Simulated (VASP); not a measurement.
# C₃H₄S: constrained RPA: how the levels kept from screening move one pair's Coulomb integrals

C₃H₄S, molecule in box, 8 atoms in the cell. PBE, constrained RPA for the effective Coulomb interaction; PAW potentials C_GW, S_GW, H_GW (PBE set).

Room added around the molecule (Å): 8; Target states: HOMO and LUMO; Empty bands asked for: 380; Cutoff of the response function (eV): 80.

## Input

INCAR.step1:
```
ENCUT    = 420            # plane-wave cutoff, eV
PREC     = Accurate       # precision mode
ISMEAR   = -1             # smearing method
SIGMA    = 0.02           # smearing width, eV
LASPH    = T              # aspherical terms in the spheres
EDIFF    = 1E-7           # SCF threshold, eV
GGA      = PE             # functional
ALGO     = Normal         # electronic algorithm
NELM     = 150            # most SCF steps
LWAVE    = T              # write WAVECAR
LCHARG   = F              # write CHGCAR
```

INCAR.step2, as INCAR.step1 but for:
```
- NELM = 150
+ NELM = 40
+ NELMIN = 12
+ NBANDS = 391
+ LOPTICS = T
```

INCAR.step3:
```
ENCUT    = 420            # plane-wave cutoff, eV
PREC     = Accurate       # precision mode
ISMEAR   = -1             # smearing method
SIGMA    = 0.02           # smearing width, eV
LASPH    = T              # aspherical terms in the spheres
GGA      = PE             # functional
ALGO     = CRPA           # electronic algorithm
NBANDS   = 392            # bands
ENCUTGW  = 80             # cutoff of the response function
PRECFOCK = Fast         
LOCALIZED_BASIS= BLOCH        
LWAVE    = F              # write WAVECAR
LCHARG   = F              # write CHGCAR
NTARGET_STATES= 11 12         
```

INCAR.step4, as INCAR.step3 but for:
```
+ NCRPA_BANDS = 11 12
```

INCAR.step5 to INCAR.step6 change the same tag again: NCRPA_BANDS = 10 11 12 13, 9 10 11 12 13 14.

KPOINTS:
```
k-points
0
Gamma
  1 1 1
```

POSCAR:
```
H4C3S
1.0
   11.4000000000      0.0000000000      0.0000000000
    0.0000000000     11.5100000000      0.0000000000
    0.0000000000      0.0000000000      9.6300000000
C S H
3 1 4
Direct
    0.4189868400      0.5980669000      0.4951765300
    0.4342149100      0.4741572600      0.5398909700
    0.5320219300      0.4160512600      0.5292263700
    0.6490833400      0.3476064300      0.5160280400
    0.3509166600      0.6051216300      0.4156230600
    0.3925307000      0.6523935700      0.5829127700
    0.5002324600      0.6330886200      0.4527154700
    0.3597500000      0.4282927800      0.5843769400
```

Commands (each step's output is kept before the next begins):
```
cat potpaw_PBE.64/C_GW/POTCAR potpaw_PBE.64/S_GW/POTCAR potpaw_PBE.64/H_GW/POTCAR > POTCAR
cp INCAR.step1 INCAR
mpirun -np 4 vasp_std > vasp.out
cp INCAR.step2 INCAR
mpirun -np 4 vasp_std > vasp.out
cp INCAR.step3 INCAR
mpirun -np 4 vasp_std > vasp.out
rm WFULL*.tmp
cp INCAR.step4 INCAR
mpirun -np 4 vasp_std > vasp.out
rm WFULL*.tmp
cp INCAR.step5 INCAR
mpirun -np 4 vasp_std > vasp.out
rm WFULL*.tmp
cp INCAR.step6 INCAR
mpirun -np 4 vasp_std > vasp.out
```

## Result

- Smallest screened Coulomb mean in the table (eV): 6.76
- Largest (eV): 6.93

The same integrals with different levels kept from screening:

| Transitions left out of the screening | Number of target states | Screened Coulomb mean (eV) | Screened exchange between states (eV) | Bare exchange between states (eV) |
|---|---|---|---|---|
| nothing | 2 | 6.76 | 0.14 | 0.19 |
| HOMO and LUMO (bands 11 to 12) | 2 | 6.76 | 0.16 | 0.19 |
| HOMO-1 to LUMO+1 (bands 10 to 13) | 2 | 6.79 | 0.16 | 0.19 |
| HOMO-2 to LUMO+2 (bands 9 to 14) | 2 | 6.93 | 0.16 | 0.19 |

Target levels:

| Band | Energy (eV) | Occupation |
|---|---|---|
| 11 | -4.83 | 1.00 |
| 12 | -2.61 | 0.00 |

VASP 6.6.1 took 150 s on 4 cores (Intel Xeon 6975P-C (Granite Rapids)), a shared host.
